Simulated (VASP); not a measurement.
# LaS2 (R-3m) in VASP: notebook

The runs below take LaS2 through single point, with PBEsol.

Program: VASP 6.6.1. These are calculated values, not measurements. Logs are shortened: lines on timing, memory, paths and dates and some standing lists are left out, and cuts for length are marked.

## 1. The cell of the first run

The typed cell holds 3 atoms: a = 4.696 Å, b = 4.696 Å, c = 4.696 Å, α = 59.94°, β = 59.94°, γ = 59.94°.

## 2. Single point, PBEsol (24.38 Å³/atom)

The input, INCAR:

```
SYSTEM = LaS2
ALGO = Normal
EDIFF = 1E-7
ENCUT = 520
GGA = PS
ISIF = 2
ISMEAR = 0
LASPH = .TRUE.
LCHARG = .TRUE.
LELF = .TRUE.
LREAL = .FALSE.
LVHAR = .TRUE.
LWAVE = .FALSE.
NBANDS = 18
NELM = 80
PREC = Accurate
SIGMA = 0.05
```

The input, KPOINTS:

```
k-points
0
G
  8 8 8
  0 0 0
```

The input, POSCAR:

```
LaS2
1.0
    2.3461156874      1.3545305236      3.8363192659
   -2.3461156874      1.3545305236      3.8363192659
    0.0000000000     -2.7090610474      3.8363192659
La S
1 2
Direct
    0.0000000000      0.0000000000      0.0000000000
    0.2498612488      0.2498612488      0.2498612488
    0.7501387512      0.7501387512      0.7501387512
```

Potentials or basis: VASP PAW PBE potentials, release 64 (La, S).

Command:

```
> cat potpaw_PBE.64/La/POTCAR potpaw_PBE.64/S/POTCAR > POTCAR
> mpirun -np 1 vasp_std > vasp.out
```

OUTCAR:

```text
SYSTEM = LaS2
   EDIFF = 1E-7
   ENCUT = 520
   GGA = PS
   ISIF = 2
   ISMEAR = 0
   LASPH = .TRUE.
   LREAL = .FALSE.
   NELM = 80
   PREC = Accurate

 ion  position               nearest neighbor table
   1  0.000  0.000  0.000-   3 2.87   3 2.87   2 2.87   2 2.87   3 2.87   2 2.87   3 2.88   2 2.88

   2  0.250  0.250  0.250-   1 2.87   1 2.87   1 2.87   1 2.88
   3  0.750  0.750  0.750-   1 2.87   1 2.87   1 2.87   1 2.88

  LATTYP: Found a trigonal (rhomboedric) cell.
 ALAT       =     4.6964196222
 COS(alpha) =     0.5008913982

  Lattice vectors:

 A1 = (   2.3461156874,   1.3545305236,   3.8363192659)
 A2 = (  -2.3461156874,   1.3545305236,   3.8363192659)
 A3 = (   0.0000000000,  -2.7090610474,   3.8363192659)

Analysis of symmetry for initial positions (statically):
=====================================================================
 Subroutine PRICEL returns:
 Original cell was already a primitive cell.

 Routine SETGRP: Setting up the symmetry group for a
 trigonal (rhombohedral) supercell.

 Subroutine GETGRP returns: Found 12 space group operations
 (whereof 12 operations were pure point group operations)
 out of a pool of 12 trial point group operations.

The static configuration has the point symmetry D_3d.

Analysis of symmetry for dynamics (positions and initial velocities):
=====================================================================
 Subroutine PRICEL returns:
 Original cell was already a primitive cell.

 Routine SETGRP: Setting up the symmetry group for a
 trigonal (rhombohedral) supercell.

 Subroutine GETGRP returns: Found 12 space group operations
 (whereof 12 operations were pure point group operations)
 out of a pool of 12 trial point group operations.

The dynamic configuration has the point symmetry D_3d.

 Subroutine INISYM returns: Found 12 space group operations
 (whereof 12 operations are pure point group operations),
 and found     1 'primitive' translations

----------------------------------------------------------------------------------------

                                     Primitive cell

  volume of cell :      73.1483

  direct lattice vectors                    reciprocal lattice vectors
     2.346115687  1.354530524  3.836319266     0.213118220  0.123043862  0.086888841
    -2.346115687  1.354530524  3.836319266    -0.213118220  0.123043862  0.086888841
     0.000000000 -2.709061047  3.836319266     0.000000000 -0.246087724  0.086888841

  length of vectors
     4.696419622  4.696419622  4.696419622     0.260976701  0.260976701  0.260976701

  position of ions in fractional coordinates (direct lattice)
     0.000000000  0.000000000  0.000000000
     0.249861249  0.249861249  0.249861249
     0.750138751  0.750138751  0.750138751

  ion indices of the primitive-cell ions
   primitive index   ion index
                 1           1
                 2           2
                 3           3

----------------------------------------------------------------------------------------

 KPOINTS: k-points

Automatic generation of k-mesh.
 Grid dimensions read from file:
 generate k-points for:    8    8    8

 Generating k-lattice:

  Cartesian coordinates                     Fractional coordinates (reciprocal lattice)
     0.026639778  0.015380483  0.010861105     0.125000000  0.000000000  0.000000000
    -0.026639778  0.015380483  0.010861105     0.000000000  0.125000000  0.000000000
     0.000000000 -0.030760965  0.010861105     0.000000000  0.000000000  0.125000000

  Length of vectors
     0.032622088  0.032622088  0.032622088

  Shift w.r.t. Gamma in fractional coordinates (k-lattice)
     0.000000000  0.000000000  0.000000000

 Subroutine IBZKPT returns following result:
 ===========================================

 Found     65 irreducible k-points:

 Following reciprocal coordinates:
            Coordinates               Weight
  0.000000  0.000000  0.000000      1.000000
  0.125000  0.000000 -0.000000      6.000000
  0.250000  0.000000 -0.000000      6.000000
  0.375000  0.000000  0.000000      6.000000
  0.500000  0.000000 -0.000000      3.000000
  0.125000  0.125000 -0.000000      6.000000
[... 16 lines left out ...]
  0.250000  0.125000  0.125000      6.000000
  0.375000  0.125000  0.125000      6.000000
 [... further k-points ...]
   k-points           NKPTS =     65   k-points in BZ     NKDIM =     65   number of bands    NBANDS=     18
   number of dos      NEDOS =    301   number of ions     NIONS =      3
   total plane-waves  NPLWV =  46656
   dimension x,y,z NGX =    36 NGY =   36 NGZ =   36
   dimension x,y,z NGXF=    72 NGYF=   72 NGZF=   72
   ions per type =               1   2
   NGX,Y,Z   is equivalent  to a cutoff of  12.74, 12.74, 12.74 a.u.
   NGXF,Y,Z  is equivalent  to a cutoff of  25.49, 25.49, 25.49 a.u.
 SYSTEM =  LaS2
   PREC   = accura    normal or accurate (medium, high low for compatibility)
   ISTART =      0    job   : 0-new  1-cont  2-samecut
   ICHARG =      2    charge: 1-file 2-atom 10-const
   ISPIN  =      1    spin polarized calculation?
   LNONCOLLINEAR =      F non collinear calculations
   LSORBIT =      F    spin-orbit coupling
   LASPH  =      T    aspherical Exc in radial PAW
   ENCUT  =  520.0 eV  38.22 Ry    6.18 a.u.   8.73  8.73  8.73*2*pi/ulx,y,z
   NELM   =     80;   NELMIN=  2; NELMDL= -5     # of ELM steps
   EDIFF  = 0.1E-06   stopping-criterion for ELM
   LREAL  =      F    real-space projection
   EDIFFG = 0.1E-05   stopping-criterion for IOM
   NSW    =      0    number of steps for IOM
   IBRION =     -1    ionic relax: 0-MD 1-quasi-New 2-CG
   NFREE  =      0    steps in history (QN), initial steepest desc. (CG)
   ISIF   =      2    stress and relaxation
   ISYM   =      2    0-nonsym 1-usesym 2-fastsym
   POTIM  = 0.5000    time-step for ionic-motion
   TEBEG  =    0.0;   TEEND  =   0.0 temperature during run
   PSTRESS=    0.0 pullay stress
   NELECT =      23.0000    total number of electrons
   NUPDOWN=      -1.0000    fix difference up-down
   EMIN   =  10.00;   EMAX   =-10.00  energy-range for DOS
   EFERMI =   0.00;   METHOD = LEGACY
   ISMEAR =     0;   SIGMA  =   0.05  broadening in eV -4-tet -1-fermi 0-gaus
   EFERMI_NEDOS =   21; number of points for ismear=-14 and -15
   IALGO  =     38    algorithm
   IMIX   =      4    mixing-type and parameters
     AMIX     =   0.40;   BMIX     =  1.00
     AMIX_MAG =   1.60;   BMIX_MAG =  1.00
  volume/ion in A,a.u.               =      24.38       164.54
  Fermi-wavevector in a.u.,A,eV,Ry     =   1.113224  2.103689 16.861272  1.239268
  Thomas-Fermi vector in A             =   2.249807
   LORBIT       =      0    0 simple, 1 ext, 2 COOP (PROOUT), +10 PAW based schemes
   GGA     = PS    functional components
   LHFCALC =     F    Hartree Fock is set to
   AEXX    =    0.0000 exact exchange contribution
   IVDW    =     0    specifies the selected vdW correction
   LEPSILON=     F    determine dielectric tensor
   LRPA    =     F    only Hartree local field effects (RPA)
 non-spin polarized calculation
 Gauss-broadening in eV      SIGMA  =   0.05
  energy-cutoff  :      520.00
  volume of cell :       73.15
 maximum number of plane-waves:      1989
   NGX = 17   NGY = 17   NGZ = 17

 number of electron      22.9999998 magnetization

 Free energy of the ion-electron system (eV)
  ---------------------------------------------------
  ext. energy  EPLUGINS =         0.00000000
  ---------------------------------------------------
  free energy    TOTEN  =       -18.70004294 eV

  energy without entropy =      -18.69219989  energy(sigma->0) =      -18.69612142

 E-fermi :   5.2033     XC(G=0):  -9.7860

 val. band max:        5.1940797823   @ k =  -0.3750   0.2500   0.2500
 cond. band min:       5.2065135563   @ k =  -0.1250   0.3750   0.1250
 fundamental gap:      0.0124337740
 Fermi energy:         5.2033349363

 k-point     1 :       0.0000    0.0000    0.0000
  band No.  band energies     occupation
      1     -25.6992      2.00000
      2      -9.4821      2.00000
      3      -9.4816      2.00000
      4      -9.4816      2.00000
      5      -6.8885      2.00000
      6      -5.0317      2.00000
[... 10 lines left out ...]
     17       9.3143      0.00000
     18       9.5428      0.00000

 k-point     2 :       0.1250    0.0000   -0.0000
  band No.  band energies     occupation
      1     -25.6958      2.00000
      2      -9.6294      2.00000
      3      -9.4912      2.00000
      4      -9.4908      2.00000
      5      -6.6623      2.00000
      6      -5.1395      2.00000
[... 10 lines left out ...]
     17       9.3221      0.00000
     18       9.5221      0.00000

 k-point     3 :       0.2500    0.0000   -0.0000
  band No.  band energies     occupation
      1     -25.6876      2.00000
      2      -9.9170      2.00000
      3      -9.5131      2.00000
      4      -9.5128      2.00000
      5      -6.2568      2.00000
      6      -5.2751      2.00000
[... 10 lines left out ...]
     17       9.3199      0.00000
     18       9.3220      0.00000

 k-point     4 :       0.3750    0.0000    0.0000
  band No.  band energies     occupation
      1     -25.6793      2.00000
      2     -10.1470      2.00000
      3      -9.5347      2.00000
      4      -9.5345      2.00000
      5      -6.1499      2.00000
      6      -5.0994      2.00000
[... 10 lines left out ...]
     17       9.2253      0.00000
     18       9.3215      0.00000

 k-point     5 :       0.5000    0.0000   -0.0000
  band No.  band energies     occupation
      1     -25.6758      2.00000
      2     -10.2312      2.00000
      3      -9.5436      2.00000
      4      -9.5434      2.00000
      5      -6.1829      2.00000
      6      -4.9395      2.00000
[... 10 lines left out ...]
     17       9.1524      0.00000
     18       9.3229      0.00000

 k-point     6 :       0.1250    0.1250   -0.0000
  band No.  band energies     occupation
      1     -25.6947      2.00000
      2      -9.6566      2.00000
      3      -9.5044      2.00000
      4      -9.5040      2.00000
      5      -6.5803      2.00000
      6      -5.1826      2.00000
[... 10 lines left out ...]
     17       9.3555      0.00000
     18       9.5466      0.00000

 k-point     7 :       0.2500    0.1250    0.0000
  band No.  band energies     occupation
      1     -25.6881      2.00000
      2      -9.8712      2.00000
      3      -9.5363      2.00000
      4      -9.5292      2.00000
      5      -6.1995      2.00000
      6      -5.3433      2.00000
[... 10 lines left out ...]
     17       9.3859      0.00000
     18       9.3977      0.00000

 k-point     8 :       0.3750    0.1250   -0.0000
  band No.  band energies     occupation
      1     -25.6798      2.00000
      2     -10.0843      2.00000
      3      -9.5919      2.00000
      4      -9.5508      2.00000
      5      -5.9777      2.00000
      6      -5.2734      2.00000
[... 10 lines left out ...]
     17       9.3201      0.00000
     18       9.3665      0.00000
[... 229 lines left out ...]
     17       9.2966      0.00000
     18       9.4264      0.00000

 k-point    20 :      -0.3750    0.3750    0.0000
  band No.  band energies     occupation
      1     -25.6688      2.00000
      2     -10.1634      2.00000
      3      -9.8598      2.00000
      4      -9.6037      2.00000
      5      -5.6374      2.00000
      6      -5.1293      2.00000
[... 10 lines left out ...]
     17       9.2500      0.00000
     18       9.3914      0.00000

 k-point    21 :       0.5000    0.5000   -0.0000
  band No.  band energies     occupation
      1     -25.6682      2.00000
      2     -10.3286      2.00000
      3      -9.6320      2.00000
      4      -9.6313      2.00000
      5      -5.8833      2.00000
      6      -4.9150      2.00000
[... 10 lines left out ...]
     17       9.3009      0.00000
     18       9.4416      0.00000

 k-point    22 :       0.1250    0.1250    0.1250
  band No.  band energies     occupation
      1     -25.6958      2.00000
      2      -9.6298      2.00000
      3      -9.4907      2.00000
      4      -9.4907      2.00000
      5      -6.6626      2.00000
      6      -5.1388      2.00000
[... 10 lines left out ...]
     17       9.3210      0.00000
     18       9.5238      0.00000

 k-point    23 :       0.2500    0.1250    0.1250
  band No.  band energies     occupation
      1     -25.6908      2.00000
      2      -9.7887      2.00000
      3      -9.5424      2.00000
      4      -9.4970      2.00000
      5      -6.3599      2.00000
      6      -5.2727      2.00000
[... 10 lines left out ...]
     17       9.3323      0.00000
     18       9.4594      0.00000

 k-point    24 :       0.3750    0.1250    0.1250
  band No.  band energies     occupation
      1     -25.6826      2.00000
      2     -10.0063      2.00000
      3      -9.6116      2.00000
      4      -9.5190      2.00000
      5      -6.0108      2.00000
      6      -5.3359      2.00000
[... 10 lines left out ...]
     17       9.3222      0.00000
     18       9.3406      0.00000

 [... further k-points ...]

------------------------ aborting loop because EDIFF is reached ----------------------------------------

  FORCE on cell =-STRESS in cart. coord.  units (eV):
  Direction    XX          YY          ZZ          XY          YZ          ZX
  --------------------------------------------------------------------------------------
  -------------------------------------------------------------------------------------
  Total        1.3191121      1.3191121      1.3053343      0.0000000     -0.0000000      0.0000000
  in kB       28.8926961     28.8926961     28.5909191      0.0000000     -0.0000000      0.0000000
  external PRESSURE =      28.7921038 kB  Pullay stress =       0.0000000 kB

 VOLUME and BASIS-vectors are now :
 -----------------------------------------------------------------------------
  energy-cutoff  :      520.00
  volume of cell :       73.15
      direct lattice vectors                 reciprocal lattice vectors
     2.346115687  1.354530524  3.836319266     0.213118220  0.123043862  0.086888841
    -2.346115687  1.354530524  3.836319266    -0.213118220  0.123043862  0.086888841
     0.000000000 -2.709061047  3.836319266     0.000000000 -0.246087724  0.086888841

 POSITION                                       TOTAL-FORCE (eV/Angst)
 -----------------------------------------------------------------------------------
      0.00000      0.00000      0.00000         0.000000     -0.000000      0.000000
      0.00000     -0.00000      2.87564         0.000000     -0.000000      0.000552
      0.00000     -0.00000      8.63332         0.000000      0.000000     -0.000552
 -----------------------------------------------------------------------------------
    total drift:                               -0.000000      0.000000     -0.000000

  FREE ENERGIE OF THE ION-ELECTRON SYSTEM (eV)
  ---------------------------------------------------
  free  energy   TOTEN  =       -18.7000429375 eV

  energy  without entropy=      -18.6921998947  energy(sigma->0) =      -18.69612142
```

It took 3.3 min on 1 thread of Intel Xeon Platinum 8175M at 2.50GHz (Skylake/Cascade Lake), shared host; peak memory 0.26 GiB.

Results:

| Quantity | Value |
| --- | --- |
| Free energy | -18.7000 eV |
| Pressure | 2.9 GPa |
| Band gap on the k mesh | zero (an odd number of electrons rules out a gap without spin polarisation) |

Caveat: the PAW data sets were made with another functional, which shifts forces and pressure a little; spin-orbit coupling is left out, which moves the levels of the heavy elements.

(Part 1 of 3 ends here.)
